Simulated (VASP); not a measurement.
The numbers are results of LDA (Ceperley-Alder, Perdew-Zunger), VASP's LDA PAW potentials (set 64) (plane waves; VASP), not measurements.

The input files of a VASP run:

### INCAR
```
ALGO=Normal
PREC=Normal
LVHAR=.TRUE.
LASPH=.TRUE.   # aspherical one-centre terms
LWAVE=.FALSE.
SYSTEM=MoSe2 bilayer
LORBIT=11   # lm-projected
NELM=100   # most electronic steps
ISMEAR=0
LCHARG=.FALSE.
EDIFF=1E-6   # SCF stop (eV)
ENCUT=400   # plane-wave cut-off (eV)
LMAXMIX=4
NELMIN=4
SIGMA=0.05   # width (eV)
LREAL=.FALSE.   # projection in real space or not
```

### POSCAR
```
MoSe2 bilayer
50.9110540
  0.0638655885   0.0000000000   0.0000000000
 -0.0319327943   0.0553092301   0.0000000000
  0.0000000000   0.0000000000   0.5000000011
Mo Se
2 4
Direct
  0.6666670000   0.3333330000   0.3747103943
  0.3333330000   0.6666670000   0.6252896057
  0.3333330000   0.6666670000   0.4399698179
  0.3333330000   0.6666670000   0.3095921652
  0.6666670000   0.3333330000   0.6904078348
  0.6666670000   0.3333330000   0.5600301821
```

### KPOINTS
```
Automatic mesh
0
Gamma
12 12 1
0 0 0
```

POTCAR, in this order: Mo_sv Se (LDA.64 set). Program: vasp_std. Read from the step before: WAVECAR.

### Question
What does the run give for the energy per atom (σ→0)?

### Answer

```
Item                            Value
---------------------  --------------
energy per atom (σ→0)  -7.524 eV/atom
```

**OSZICAR**
```
       N       E                     dE             d eps       ncg     rms          rms(c)
DAV:   1    -0.451463254332E+02   -0.45146E+02   -0.10477E-03  1186   0.244E-01    0.753E-03
DAV:   2    -0.451463220297E+02    0.34035E-05   -0.22858E-05  1275   0.274E-02    0.563E-03
DAV:   3    -0.451463216508E+02    0.37890E-06   -0.27365E-06  1018   0.921E-03    0.179E-03
DAV:   4    -0.451463214788E+02    0.17196E-06   -0.54163E-07   729   0.390E-03
   1 F= -.45146321E+02 E0= -.45146321E+02  d E =-.299685E-14
```

The cell is a sheet with vacuum, built from MoSe2 (2H layered).
